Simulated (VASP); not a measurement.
# BaTaO3 (Pm-3m) in VASP: further runs, part 2 of 2

VASP 6.6.1. Earlier steps stand in the parts before.

**3. Relaxation of cell and atoms, LDA**

This run uses another cell than the first one, of 15.43 Å³/atom, 1.172 times its volume.

The input, INCAR:

```
PREC     = Accurate       # precision mode
ENCUT    = 600            # plane-wave cutoff, eV
EDIFF    = 1E-6           # SCF threshold, eV
ISMEAR   = -1             # smearing method
SIGMA    = 0.02           # smearing width, eV
LREAL    = False          # projectors in reciprocal space
LASPH    = True           # aspherical terms in the spheres
NELM     = 100            # most SCF steps
ALGO     = Normal         # electronic algorithm
ISIF     = 3              # what is computed and relaxed
LWAVE    = False          # write WAVECAR
LCHARG   = False          # write CHGCAR
IBRION   = 2              # ionic algorithm
NSW      = 100            # ionic steps
EDIFFG   = -0.01          # ionic threshold
```

The input, KPOINTS:

```
regular mesh
0
Gamma
  6 6 6
```

The input, POSCAR:

```
BaTaO3
1.0
    4.2570000000      0.0000000000      0.0000000000
    0.0000000000      4.2570000000      0.0000000000
    0.0000000000      0.0000000000      4.2570000000
Ba Ta O
1 1 3
Direct
    0.0000000000      0.0000000000      0.0000000000
    0.5000000000      0.5000000000      0.5000000000
    0.5000000000      0.5000000000      0.0000000000
    0.5000000000      0.0000000000      0.5000000000
    0.0000000000      0.5000000000      0.5000000000
```

Potentials or basis: VASP PAW LDA potentials, release 64 (Ba_sv, Ta_pv, O).

Command:

```console
cat potpaw_LDA.64/Ba_sv/POTCAR potpaw_LDA.64/Ta_pv/POTCAR potpaw_LDA.64/O/POTCAR > POTCAR
mpirun -np 1 vasp_std > vasp.out
```

OUTCAR:

```text
PREC = Accurate
   ENCUT = 600
   EDIFF = 1E-6
   ISMEAR = -1
   LREAL = False
   LASPH = True
   NELM = 100
   ISIF = 3
   IBRION = 2
   NSW = 100
   EDIFFG = -0.01

 ion  position               nearest neighbor table
   1  0.000  0.000  0.000-   3 3.01   4 3.01   5 3.01   4 3.01   5 3.01   3 3.01   5 3.01   5 3.01
                             3 3.01   4 3.01   4 3.01   3 3.01   2 3.69   2 3.69   2 3.69   2 3.69
   2  0.500  0.500  0.500-   3 2.13   4 2.13   5 2.13   3 2.13   4 2.13   5 2.13   1 3.69   1 3.69
                             1 3.69   1 3.69   1 3.69   1 3.69   1 3.69   1 3.69
   3  0.500  0.500  0.000-   2 2.13   2 2.13   1 3.01   1 3.01   1 3.01   1 3.01
   4  0.500  0.000  0.500-   2 2.13   2 2.13   1 3.01   1 3.01   1 3.01   1 3.01
   5  0.000  0.500  0.500-   2 2.13   2 2.13   1 3.01   1 3.01   1 3.01   1 3.01

  LATTYP: Found a simple cubic cell.
 ALAT       =     4.2570000000

  Lattice vectors:

 A1 = (   4.2570000000,   0.0000000000,   0.0000000000)
 A2 = (   0.0000000000,   4.2570000000,   0.0000000000)
 A3 = (   0.0000000000,   0.0000000000,   4.2570000000)

Analysis of symmetry for initial positions (statically):
=====================================================================
 Subroutine PRICEL returns:
 Original cell was already a primitive cell.

 Routine SETGRP: Setting up the symmetry group for a
 simple cubic supercell.

 Subroutine GETGRP returns: Found 48 space group operations
 (whereof 48 operations were pure point group operations)
 out of a pool of 48 trial point group operations.

The static configuration has the point symmetry O_h .

Analysis of symmetry for dynamics (positions and initial velocities):
=====================================================================
 Subroutine PRICEL returns:
 Original cell was already a primitive cell.

 Routine SETGRP: Setting up the symmetry group for a
 simple cubic supercell.

 Subroutine GETGRP returns: Found 48 space group operations
 (whereof 48 operations were pure point group operations)
 out of a pool of 48 trial point group operations.

The dynamic configuration has the point symmetry O_h .

[... 112 lines left out ...]
   EMIN   =  10.00;   EMAX   =-10.00  energy-range for DOS
   EFERMI =   0.00;   METHOD = LEGACY
   ISMEAR =    -1;   SIGMA  =   0.02  broadening in eV -4-tet -1-fermi 0-gaus
   EFERMI_NEDOS =   21; number of points for ismear=-14 and -15
   IALGO  =     38    algorithm
   IMIX   =      4    mixing-type and parameters
     AMIX     =   0.40;   BMIX     =  1.00
     AMIX_MAG =   1.60;   BMIX_MAG =  1.00
  volume/ion in A,a.u.               =      15.43       104.12
  Fermi-wavevector in a.u.,A,eV,Ry     =   1.304146  2.464478 23.140728  1.700796
  Thomas-Fermi vector in A             =   2.435101
   LORBIT       =      0    0 simple, 1 ext, 2 COOP (PROOUT), +10 PAW based schemes
   GGA     = CA    functional components
   LHFCALC =     F    Hartree Fock is set to
   AEXX    =    0.0000 exact exchange contribution
   IVDW    =     0    specifies the selected vdW correction
   LEPSILON=     F    determine dielectric tensor
   LRPA    =     F    only Hartree local field effects (RPA)
 conjugate gradient relaxation of ions
 non-spin polarized calculation
  energy-cutoff  :      600.00
  volume of cell :       77.15
 maximum number of plane-waves:      2601
 NGX is ok and might be reduce to    36
   NGX = 17   NGY = 17   NGZ = 17

--------------------------------------- Ionic step        1  -------------------------------------------

 number of electron      39.0000024 magnetization

 Free energy of the ion-electron system (eV)
  ---------------------------------------------------
  ext. energy  EPLUGINS =         0.00000000
  ---------------------------------------------------
  free energy    TOTEN  =       -46.51555028 eV

  energy without entropy =      -46.51236005  energy(sigma->0) =      -46.51395517

------------------------ aborting loop because EDIFF is reached ----------------------------------------

  FORCE on cell =-STRESS in cart. coord.  units (eV):
  Direction    XX          YY          ZZ          XY          YZ          ZX
  --------------------------------------------------------------------------------------
  -------------------------------------------------------------------------------------
  Total      -10.6667747    -10.6667747    -10.6667747     -0.0000000     -0.0000000      0.0000000
  in kB     -221.5301061   -221.5301061   -221.5301061     -0.0000000     -0.0000000      0.0000000
  external PRESSURE =    -221.5301061 kB  Pullay stress =       0.0000000 kB
[... 221 lines left out ...]
--------------------------------------- Ionic step        7  -------------------------------------------

 number of electron      38.9999991 magnetization

 Free energy of the ion-electron system (eV)
  ---------------------------------------------------
  ext. energy  EPLUGINS =         0.00000000
  ---------------------------------------------------
  free energy    TOTEN  =       -47.36043016 eV

  energy without entropy =      -47.35809191  energy(sigma->0) =      -47.35926104

 E-fermi :   6.4214     XC(G=0): -11.8313

 val. band max:        6.3380325851   @ k =   0.1667   0.1667   0.0000
 cond. band min:       6.4319705794   @ k =   0.1667   0.1667   0.1667
 fundamental gap:      0.0939379944
 Fermi energy:         6.4214383749

 k-point     1 :       0.0000    0.0000    0.0000
  band No.  band energies     occupation
      1     -29.7203      2.00000
      2     -29.7203      2.00000
      3     -29.7203      2.00000
      4     -22.0450      2.00000
      5     -14.2310      2.00000
      6     -13.6432      2.00000
[... 541 lines left out ...]
  FREE ENERGIE OF THE ION-ELECTRON SYSTEM (eV)
  ---------------------------------------------------
  free  energy   TOTEN  =       -47.3604301586 eV

  energy  without entropy=      -47.3580919140  energy(sigma->0) =      -47.35926104

 reached required accuracy - stopping structural energy minimisation
```

OSZICAR:

```text
N       E                     dE             d eps       ncg     rms          rms(c)
DAV:   1     0.325080472839E+03    0.32508E+03   -0.23365E+04   920   0.184E+03
DAV:   2    -0.350762132939E+02   -0.36016E+03   -0.35644E+03  1193   0.412E+02
[... 59 lines left out ...]
   6 F= -.47360254E+02 E0= -.47359081E+02  d E =0.692481E-04
       N       E                     dE             d eps       ncg     rms          rms(c)
DAV:   1    -0.473613506253E+02   -0.10970E-02   -0.26824E-02  1018   0.148E+00    0.279E-01
DAV:   2    -0.473605768107E+02    0.77381E-03   -0.30382E-03  1018   0.371E-01    0.111E-01
DAV:   3    -0.473604472527E+02    0.12956E-03   -0.26583E-04  1254   0.144E-01    0.337E-02
DAV:   4    -0.473604293219E+02    0.17931E-04   -0.76078E-05  1269   0.632E-02    0.840E-03
DAV:   5    -0.473604301586E+02   -0.83673E-06   -0.64561E-06  1212   0.149E-02
   7 F= -.47360430E+02 E0= -.47359261E+02  d E =-.106692E-03
```

Run time: 2.3 min. Hardware: 1 thread of Intel Xeon Platinum 8259CL at 2.50GHz (Skylake/Cascade Lake), shared host; peak memory 0.21 GiB.

Results:

* Free energy: -47.3604 eV
* Relaxed volume: 13.30 Å³/atom
* Relaxed cell: a = 4.052 Å, b = 4.052 Å, c = 4.052 Å, α = 90.00°, β = 90.00°, γ = 90.00°
* Space group after relaxing (to 0.05 Å): Pm-3m (No. 221)
* Energy gained by relaxing: 169.0 meV/atom
* Ionic steps: 7
* Pressure after relaxing: 0.0 GPa
* Band gap on the k mesh: none (metal or under the smearing width)

The path:
```tsv
step	energy change (eV)	largest force (eV/Å)	pressure (GPa)	volume (Å³)
1	0.0000	0.0000	-22.15	77.15
2	0.7610	0.0000	55.98	55.69
3	-0.8432	0.0000	-1.29	66.93
4	-0.8448	0.0000	-0.31	66.61
5	-0.8448	0.0000	0.33	66.41
6	-0.8447	0.0000	-0.40	66.65
7	-0.8449	0.0000	-0.02	66.51
```

Final structure:
```
Ba Ta O
1.0
     4.05167    0.00000    0.00000
     0.00000    4.05167    0.00000
     0.00000    0.00000    4.05167
Ba Ta O
1 1 3
Direct
  0.00000 0.00000 0.00000
  0.50000 0.50000 0.50000
  0.50000 0.50000 0.00000
  0.50000 0.00000 0.50000
  0.00000 0.50000 0.50000
```

Caveat: an odd number of electrons without spin polarisation forces a metal; a magnetic or distorted state may lie lower. The run has no spin-orbit coupling, so splittings on Ba, Ta are missing.
